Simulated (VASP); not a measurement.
# GaS monolayer: strain energy against biaxial strain, fitted and tested on a withheld row

System: GaS monolayer, 2 Ga and 2 S in the cell. From the study “GaS monolayer under biaxial strain”.

Method: monolayer under biaxial strain, PBE + D3(BJ); plane waves and PAW (VASP 6.6.1). Gaps are read on mesh and path and are too small at this level. The small cell can't ripple under compression.

Gaps on mesh and path; the strain energy is without spin-orbit coupling.

Computed values, one withheld:

| biaxial strain (%) | strain energy (J/m²) |
| --- | --- |
| -4 | 0.1835 |
| -3 | 0.1002 |
| -2 | 0.0430 |
| -1 | 0.0101 |
| 0 | 0.0000 |
| 1 | 0.0109 |
| 2 | 0.0416 |
| 3 | 0.0906 |
| 4 | ? |

Q: What strain energy should the row at biaxial strain = 4 % hold? Fit a suitable law to the other rows.

**Law.** The elastic energy of a sheet is quadratic in the strain, with a cubic term for the softening under tension; a small linear term takes up residual stress. In symbols, E = c1 ε + c2 ε² + c3 ε³, with strain energy in J/m².

**Fit.** Least squares on 7 rows gives c1 = 0.071708, c2 = 106.002 and c3 = -260.92.

| biaxial strain (%) | ε | computed | fit | computed − fit |
| --- | --- | --- | --- | --- |
| -4 | -0.04 | 0.1835 | 0.18343 | 0.00007 |
| -3 | -0.03 | 0.1002 | 0.10030 | -0.00010 |
| -2 | -0.02 | 0.0430 | 0.04305 | -0.00005 |
| -1 | -0.01 | 0.0101 | 0.01014 | -0.00004 |
| 1 | 0.01 | 0.0109 | 0.01106 | -0.00016 |
| 2 | 0.02 | 0.0416 | 0.04175 | -0.00015 |
| 3 | 0.03 | 0.0906 | 0.09051 | 0.00009 |

The quadratic coefficient is 106 N/m.

**Prediction.** At biaxial strain = 4 %, ε = 0.04, so the law predicts 0.15577 J/m². The computed value is 0.1567 J/m², 0.00093 above the prediction (0.6 % of it). The row lies beyond the fitted rows, so this is an extrapolation. The miss is 9.1 times the rms residual of the fit, 0.00010.

Wall times in the study that this comes from, which may hold more runs than are used here (VASP, GaS, 4 atoms, k-mesh 12×12×1, cutoff 350 eV), all on 4 MPI ranks of Intel Xeon Platinum 8488C (Sapphire Rapids), shared host:

| run | level | runs | wall time |
| --- | --- | --- | --- |
| cell relaxation | PBE+D3(BJ) | 2 | 11 to 40 s each |
| SCF and bands | PBE+D3(BJ) | 1 | 19 s |
| relaxation of atoms | PBE+D3(BJ) | 9 | 12 to 54 s each |
| SCF and bands | PBE+D3(BJ), spin-orbit | 9 | 2.1 to 3 min each |

[Hosts, paths, dates, database ids (printed as entryN), source tags and the programs' standing remarks are cut or masked in the printed files.]

[Runs that stopped without an error message from VASP are left out.]

[In band tables of VASP the shares of atoms and orbitals are scaled to a sum of 1 inside the atoms' spheres.]
